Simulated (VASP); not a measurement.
## SbP: single point with PBE

Slab: SbP, a slab with vacuum.

```
P Sb
1.0
     4.12630    0.00000    0.00000
    -1.83239    3.42836    0.00000
     0.00000    0.00000   18.48323
P Sb
2 2
Direct
  0.86353 0.27947 0.14604
  0.55947 0.61919 0.29373
  0.36931 0.62019 0.04400
  0.11509 0.92385 0.22230
```

The cell was built by a generator and needn't be a form met in nature.

* Program: VASP 6.6.1
* Task: single point
* Functional: PBE
* Potentials or basis: VASP PAW PBE potentials, release 64 (P, Sb)
* Cutoff: 520 eV
* k mesh: 4 × 4 × 1
* Occupations: fermi-dirac, width 0.05 eV
* Spin: no spin polarisation

The largest force is 2.989 eV/Å and the band gap on the k mesh is none (metal or under the smearing width).

Forces in eV/Å, atoms in the order of the input:
```
P   -0.596 -0.030 -2.929
P   -1.538 -0.585  0.832
Sb   0.329  0.017  1.197
Sb   1.805  0.598  0.901
```

Levels at points of the mesh, in eV from the Fermi level:
```csv
k point,band 6,band 7,band 8,band 9,band 10,band 11,band 12,band 13,band 14,band 15
"(0.00, 0.00, 0.00)",-2.26,-1.83,-1.23,-0.11,0.04,0.52,1.75,2.00,2.10,2.64
"(0.50, 0.00, 0.00)",-3.67,-3.43,-1.41,-1.14,-0.45,0.72,1.74,2.71,3.31,4.55
"(0.00, 0.50, 0.00)",-3.67,-3.06,-1.70,-1.52,-0.87,-0.22,1.50,2.28,3.50,3.86
"(0.50, 0.50, 0.00)",-3.89,-2.49,-2.17,-1.68,-0.99,0.14,0.71,1.96,3.48,4.56
```

It took 77 s on 1 thread of Intel(R) Xeon(R) Platinum 8375C CPU @ 2.90GHz (Ice Lake), on a shared host, peak memory 0.33 GiB.

Caveat: the k mesh is coarse (spacing up to 0.46 Å⁻¹), so the values aren't converged. The run has no spin-orbit coupling, so splittings on Sb are missing.
